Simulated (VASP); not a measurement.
# LaP (P4/mmm) in VASP: relaxation of cell and atoms with PBE

Aim: the relaxation of cell and atoms of LaP with PBE.

Program: VASP 6.6.1. These are calculated values, not measurements. Logs are shortened: lines on timing, memory, paths and dates and some standing lists are left out, and cuts for length are marked.

## Step 1: The cell of the first run

The structure is tetragonal, space group P4/mmm (No. 123). The conventional cell has a = 3.488 Å, b = 3.488 Å, c = 3.000 Å, α = 90.00°, β = 90.00°, γ = 90.00°. Within 3.8 Å of La (site symmetry 4/mmm) lie 8 P at 2.89 Å and 6 La at 3.00 to 3.49 Å. P (site symmetry 4/mmm) has 8 La at 2.89 Å and 6 P at 3.00 to 3.49 Å within 3.8 Å.

## Step 2: Relaxation of cell and atoms, PBE, target pressure 35 GPa, at which the enthalpy is minimised

INCAR reads:

```
PREC     = Accurate       # precision mode
ENCUT    = 600            # plane-wave cutoff, eV
EDIFF    = 1E-7           # SCF threshold, eV
ISMEAR   = 0              # smearing method
SIGMA    = 0.05           # smearing width, eV
LREAL    = F              # projectors in reciprocal space
LASPH    = T              # aspherical terms in the spheres
NELM     = 100            # most SCF steps
ALGO     = Normal         # electronic algorithm
ISIF     = 3              # what is computed and relaxed
LWAVE    = F              # write WAVECAR
LCHARG   = F              # write CHGCAR
GGA      = PE             # functional
IBRION   = 2              # ionic algorithm
NSW      = 80             # ionic steps
EDIFFG   = -0.005         # ionic threshold
PSTRESS  = 350.0
```

KPOINTS reads:

```
regular mesh
0
Gamma
  12 12 14
```

POSCAR reads:

```
LaP
1.0
    3.4881739767      0.0000000000      0.0000000000
    0.0000000000      3.4881739767      0.0000000000
    0.0000000000      0.0000000000      2.9998296200
La P
1 1
Direct
    0.0000000000      0.0000000000      0.0000000000
    0.5000000000      0.5000000000      0.5000000000
```

Potentials or basis: VASP PAW PBE potentials, release 64 (La, P).

Command:

```console
cat potpaw_PBE.64/La/POTCAR potpaw_PBE.64/P/POTCAR > POTCAR
mpirun -np 1 vasp_std > vasp.out
```

OUTCAR:

```text
PREC = Accurate
   ENCUT = 600
   EDIFF = 1E-7
   ISMEAR = 0
   LREAL = F
   LASPH = T
   NELM = 100
   ISIF = 3
   GGA = PE
   IBRION = 2
   NSW = 80
   EDIFFG = -0.005
   PSTRESS = 350.0

 ion  position               nearest neighbor table
   1  0.000  0.000  0.000-   2 2.89   2 2.89   2 2.89   2 2.89   2 2.89   2 2.89   2 2.89   2 2.89

   2  0.500  0.500  0.500-   1 2.89   1 2.89   1 2.89   1 2.89   1 2.89   1 2.89   1 2.89   1 2.89

  LATTYP: Found a simple tetragonal cell.
 ALAT       =     3.4881739767
 C/A-ratio  =     0.8600000000

  Lattice vectors:

 A1 = (   3.4881739767,   0.0000000000,   0.0000000000)
 A2 = (   0.0000000000,   3.4881739767,   0.0000000000)
 A3 = (   0.0000000000,   0.0000000000,   2.9998296200)

Analysis of symmetry for initial positions (statically):
=====================================================================
 Subroutine PRICEL returns:
 Original cell was already a primitive cell.

 Routine SETGRP: Setting up the symmetry group for a
 simple tetragonal supercell.

 Subroutine GETGRP returns: Found 16 space group operations
 (whereof 16 operations were pure point group operations)
 out of a pool of 16 trial point group operations.

The static configuration has the point symmetry D_4h.

Analysis of symmetry for dynamics (positions and initial velocities):
=====================================================================
 Subroutine PRICEL returns:
 Original cell was already a primitive cell.

 Routine SETGRP: Setting up the symmetry group for a
 simple tetragonal supercell.

 Subroutine GETGRP returns: Found 16 space group operations
 (whereof 16 operations were pure point group operations)
 out of a pool of 16 trial point group operations.

The dynamic configuration has the point symmetry D_4h.

 Subroutine INISYM returns: Found 16 space group operations
 (whereof 16 operations are pure point group operations),
 and found     1 'primitive' translations

----------------------------------------------------------------------------------------

                                     Primitive cell

  volume of cell :      36.5000

  direct lattice vectors                    reciprocal lattice vectors
     3.488173977  0.000000000  0.000000000     0.286682948  0.000000000  0.000000000
     0.000000000  3.488173977  0.000000000     0.000000000  0.286682948  0.000000000
     0.000000000  0.000000000  2.999829620     0.000000000  0.000000000  0.333352266

  length of vectors
     3.488173977  3.488173977  2.999829620     0.286682948  0.286682948  0.333352266

  position of ions in fractional coordinates (direct lattice)
     0.000000000  0.000000000  0.000000000
     0.500000000  0.500000000  0.500000000

  ion indices of the primitive-cell ions
   primitive index   ion index
                 1           1
                 2           2

----------------------------------------------------------------------------------------

 KPOINTS: regular mesh

Automatic generation of k-mesh.
 Grid dimensions read from file:
 generate k-points for:   12   12   14

 Generating k-lattice:

  Cartesian coordinates                     Fractional coordinates (reciprocal lattice)
     0.023890246  0.000000000  0.000000000     0.083333333  0.000000000  0.000000000
     0.000000000  0.023890246  0.000000000     0.000000000  0.083333333  0.000000000
     0.000000000  0.000000000  0.023810876     0.000000000  0.000000000  0.071428571

  Length of vectors
     0.023890246  0.023890246  0.023810876

  Shift w.r.t. Gamma in fractional coordinates (k-lattice)
     0.000000000  0.000000000  0.000000000

 Subroutine IBZKPT returns following result:
 ===========================================

 Found    224 irreducible k-points:

 Following reciprocal coordinates:
            Coordinates               Weight
  0.000000  0.000000  0.000000      1.000000
  0.083333  0.000000  0.000000      4.000000
  0.166667  0.000000  0.000000      4.000000
  0.250000  0.000000  0.000000      4.000000
  0.333333  0.000000  0.000000      4.000000
  0.416667  0.000000  0.000000      4.000000
[... 16 lines left out ...]
  0.333333  0.333333  0.000000      4.000000
  0.416667  0.333333  0.000000      8.000000
 [... further k-points ...]
   k-points           NKPTS =    224   k-points in BZ     NKDIM =    224   number of bands    NBANDS=     12
   number of dos      NEDOS =    301   number of ions     NIONS =      2
   total plane-waves  NPLWV =  18816
   dimension x,y,z NGX =    28 NGY =   28 NGZ =   24
   dimension x,y,z NGXF=    56 NGYF=   56 NGZF=   48
   ions per type =               1   1
   NGX,Y,Z   is equivalent  to a cutoff of  13.34, 13.34, 13.30 a.u.
   NGXF,Y,Z  is equivalent  to a cutoff of  26.69, 26.69, 26.60 a.u.
 SYSTEM =  unknown system
   PREC   = accura    normal or accurate (medium, high low for compatibility)
   ISTART =      0    job   : 0-new  1-cont  2-samecut
   ICHARG =      2    charge: 1-file 2-atom 10-const
   ISPIN  =      1    spin polarized calculation?
   LNONCOLLINEAR =      F non collinear calculations
   LSORBIT =      F    spin-orbit coupling
   LASPH  =      T    aspherical Exc in radial PAW
   ENCUT  =  600.0 eV  44.10 Ry    6.64 a.u.   6.97  6.97  5.99*2*pi/ulx,y,z
   NELM   =    100;   NELMIN=  2; NELMDL= -5     # of ELM steps
   EDIFF  = 0.1E-06   stopping-criterion for ELM
   LREAL  =      F    real-space projection
   EDIFFG = -.5E-02   stopping-criterion for IOM
   NSW    =     80    number of steps for IOM
   IBRION =      2    ionic relax: 0-MD 1-quasi-New 2-CG
   NFREE  =      1    steps in history (QN), initial steepest desc. (CG)
   ISIF   =      3    stress and relaxation
   ISYM   =      2    0-nonsym 1-usesym 2-fastsym
   POTIM  = 0.5000    time-step for ionic-motion
   TEBEG  =    0.0;   TEEND  =   0.0 temperature during run
   PSTRESS=  350.0 pullay stress
   NELECT =      16.0000    total number of electrons
   NUPDOWN=      -1.0000    fix difference up-down
   EMIN   =  10.00;   EMAX   =-10.00  energy-range for DOS
   EFERMI =   0.00;   METHOD = LEGACY
   ISMEAR =     0;   SIGMA  =   0.05  broadening in eV -4-tet -1-fermi 0-gaus
   EFERMI_NEDOS =   21; number of points for ismear=-14 and -15
   IALGO  =     38    algorithm
   IMIX   =      4    mixing-type and parameters
     AMIX     =   0.40;   BMIX     =  1.00
     AMIX_MAG =   1.60;   BMIX_MAG =  1.00
  volume/ion in A,a.u.               =      18.25       123.16
  Fermi-wavevector in a.u.,A,eV,Ry     =   1.243609  2.350080 21.042273  1.546563
  Thomas-Fermi vector in A             =   2.377912
   LORBIT       =      0    0 simple, 1 ext, 2 COOP (PROOUT), +10 PAW based schemes
   GGA     = PE    functional components
   LHFCALC =     F    Hartree Fock is set to
   AEXX    =    0.0000 exact exchange contribution
   IVDW    =     0    specifies the selected vdW correction
   LEPSILON=     F    determine dielectric tensor
   LRPA    =     F    only Hartree local field effects (RPA)
 conjugate gradient relaxation of ions
 non-spin polarized calculation
 Gauss-broadening in eV      SIGMA  =   0.05
  energy-cutoff  :      600.00
  volume of cell :       36.50
 maximum number of plane-waves:      1240
 NGX is ok and might be reduce to    28
   NGX = 13   NGY = 13   NGZ = 11

--------------------------------------- Ionic step        1  -------------------------------------------

 number of electron      15.9999998 magnetization

 Free energy of the ion-electron system (eV)
  ---------------------------------------------------
  ext. energy  EPLUGINS =         0.00000000
  ---------------------------------------------------
  free energy    TOTEN  =       -11.72183167 eV

  energy without entropy =      -11.72116916  energy(sigma->0) =      -11.72150042

------------------------ aborting loop because EDIFF is reached ----------------------------------------

  FORCE on cell =-STRESS in cart. coord.  units (eV):
  Direction    XX          YY          ZZ          XY          YZ          ZX
  --------------------------------------------------------------------------------------
  -------------------------------------------------------------------------------------
  Total        7.3870667      7.3870667      7.3300298      0.0000000      0.0000000      0.0000000
  in kB      324.2572802    324.2572802    321.7536316      0.0000000      0.0000000      0.0000000
  external PRESSURE =     -26.5772694 kB  Pullay stress =     350.0000000 kB

 VOLUME and BASIS-vectors are now :
 -----------------------------------------------------------------------------
  energy-cutoff  :      600.00
  volume of cell :       36.50
      direct lattice vectors                 reciprocal lattice vectors
     3.488173977  0.000000000  0.000000000     0.286682948  0.000000000  0.000000000
     0.000000000  3.488173977  0.000000000     0.000000000  0.286682948  0.000000000
     0.000000000  0.000000000  2.999829620     0.000000000  0.000000000  0.333352266
[... 160 lines left out ...]
  FREE ENERGIE OF THE ION-ELECTRON SYSTEM (eV)
  ---------------------------------------------------
  free  energy   TOTEN  =       -11.6142101146 eV

  energy  without entropy=      -11.6135521666  energy(sigma->0) =      -11.61388114

  enthalpy is  TOTEN    =        -3.7526134168 eV   P V=        7.8615966978

--------------------------------------- Ionic step        6  -------------------------------------------

 number of electron      15.9999999 magnetization

 Free energy of the ion-electron system (eV)
  ---------------------------------------------------
  ext. energy  EPLUGINS =         0.00000000
  ---------------------------------------------------
  free energy    TOTEN  =       -11.61406657 eV

  energy without entropy =      -11.61340607  energy(sigma->0) =      -11.61373632

 E-fermi :  12.4540     XC(G=0): -11.7399

 val. band max:       12.4295358228   @ k =   0.5000   0.0000   0.5000
 cond. band min:      12.4628240855   @ k =   0.4167   0.0000   0.0714
 fundamental gap:      0.0332882626
 Fermi energy:        12.4540327986

 k-point     1 :       0.0000    0.0000    0.0000
  band No.  band energies     occupation
      1     -20.0198      2.00000
      2      -3.2718      2.00000
      3      -3.2718      2.00000
      4      -1.7704      2.00000
      5       0.8818      2.00000
      6      10.1904      2.00000
      7      10.8669      2.00000
      8      12.0678      2.00000
      9      12.0678      2.00000
     10      14.0274      0.00000
     11      15.1434      0.00000
     12      15.1434      0.00000

 k-point     2 :       0.0833    0.0000    0.0000
  band No.  band energies     occupation
      1     -20.0067      2.00000
      2      -3.4949      2.00000
      3      -3.2543      2.00000
      4      -1.7585      2.00000
      5       1.1135      2.00000
      6      10.2085      2.00000
      7      10.8966      2.00000
      8      11.8347      2.00000
      9      12.0195      2.00000
     10      13.9632      0.00000
     11      15.0913      0.00000
     12      15.1100      0.00000
[... 316 lines left out ...]
 k-point    24 :       0.4167    0.3333    0.0000
  band No.  band energies     occupation
      1     -19.6969      2.00000
      2      -4.8889      2.00000
      3      -4.4064      2.00000
      4      -1.4852      2.00000
      5       1.8777      2.00000
      6       9.6615      2.00000
      7      10.7747      2.00000
      8      12.6706      0.00000
      9      13.5090      0.00000
     10      14.7142      0.00000
     11      14.8974      0.00000
     12      15.5301      0.00000

 [... further k-points ...]

------------------------ aborting loop because EDIFF is reached ----------------------------------------

  FORCE on cell =-STRESS in cart. coord.  units (eV):
  Direction    XX          YY          ZZ          XY          YZ          ZX
  --------------------------------------------------------------------------------------
  -------------------------------------------------------------------------------------
  Total        7.8700050      7.8700050      7.8667602      0.0000000      0.0000000      0.0000000
  in kB      350.3808151    350.3808151    350.2363538      0.0000000      0.0000000      0.0000000
  external PRESSURE =       0.3326614 kB  Pullay stress =     350.0000000 kB

 VOLUME and BASIS-vectors are now :
 -----------------------------------------------------------------------------
  energy-cutoff  :      600.00
  volume of cell :       35.99
      direct lattice vectors                 reciprocal lattice vectors
     3.475207897  0.000000000  0.000000000     0.287752569  0.000000000  0.000000000
     0.000000000  3.475207897  0.000000000     0.000000000  0.287752569  0.000000000
    -0.000000000  0.000000000  2.979776514     0.000000000  0.000000000  0.335595638

 POSITION                                       TOTAL-FORCE (eV/Angst)
 -----------------------------------------------------------------------------------
      0.00000      0.00000      0.00000         0.000000      0.000000      0.000000
      1.73760      1.73760      1.48989        -0.000000      0.000000      0.000000
 -----------------------------------------------------------------------------------
    total drift:                               -0.000000      0.000000      0.000000

  FREE ENERGIE OF THE ION-ELECTRON SYSTEM (eV)
  ---------------------------------------------------
  free  energy   TOTEN  =       -11.6140665692 eV

  energy  without entropy=      -11.6134060721  energy(sigma->0) =      -11.61373632

  enthalpy is  TOTEN    =        -3.7526151358 eV   P V=        7.8614514334

 reached required accuracy - stopping structural energy minimisation
```

Run time: 2.6 min. Hardware: 1 thread of Intel Xeon 6975P-C (Granite Rapids), shared host; peak memory 0.31 GiB.

Results:

| Property | Result |
| --- | --- |
| Free energy | -11.6141 eV |
| Relaxed volume | 17.99 Å³/atom |
| Relaxed cell | a = 3.475 Å, b = 3.475 Å, c = 2.980 Å, α = 90.00°, β = 90.00°, γ = 90.00° |
| Space group after relaxing (to 0.1 Å) | P4/mmm (No. 123) |
| Energy change on relaxing (the run minimises the enthalpy) | +53.9 meV/atom |
| Ionic steps | 6 |
| Pressure after relaxing | 35.0 GPa |
| Band gap on the k mesh | zero (bands 8 and 9 overlap by 1.71 eV) |

Step by step:
```
step  energy change (eV)  largest force (eV/Å)  pressure (GPa)  volume (Å³)
   1              0.0000                0.0000           32.34        36.50
   2              0.3605                0.0000           41.24        34.92
   3              0.1046                0.0000           34.98        36.00
   4              0.1067                0.0000           35.04        35.99
   5              0.1076                0.0000           35.03        35.99
   6              0.1078                0.0000           35.03        35.99
```

Final structure:
```xyz
2
Lattice="3.4752 0.0000 0.0000 0.0000 3.4752 0.0000 0.0000 0.0000 2.9798" Properties=species:S:1:pos:R:3 pbc="T T T"
La    0.0000    0.0000    0.0000
P     1.7376    1.7376    1.4899
```

Levels at points of the mesh, in eV from the Fermi level:
```csv
k point,band 5,band 6,band 7,band 8,band 9,band 10,band 11,band 12
"(0.00, 0.00, 0.00)",-11.57,-2.26,-1.59,-0.39,-0.39,1.57,2.69,2.69
"(0.50, 0.00, 0.00)",-8.61,-5.09,-2.84,-0.52,0.48,1.48,2.60,2.65
"(0.50, 0.50, 0.00)",-11.31,-1.52,-1.52,-0.09,1.30,2.61,2.61,3.32
"(0.00, 0.00, 0.50)",-8.37,-5.58,-2.30,-2.30,0.32,1.22,2.82,2.87
"(0.50, 0.00, 0.50)",-10.24,-2.96,-2.01,-0.62,-0.02,0.82,1.81,2.65
"(0.50, 0.50, 0.50)",-8.63,-5.96,-5.73,-5.73,2.88,3.19,3.19,3.40
```

Caveat: the cell is relaxed towards a set pressure, so the run minimises the enthalpy, not the energy; spin-orbit coupling is left out, which moves the levels of the heavy elements.
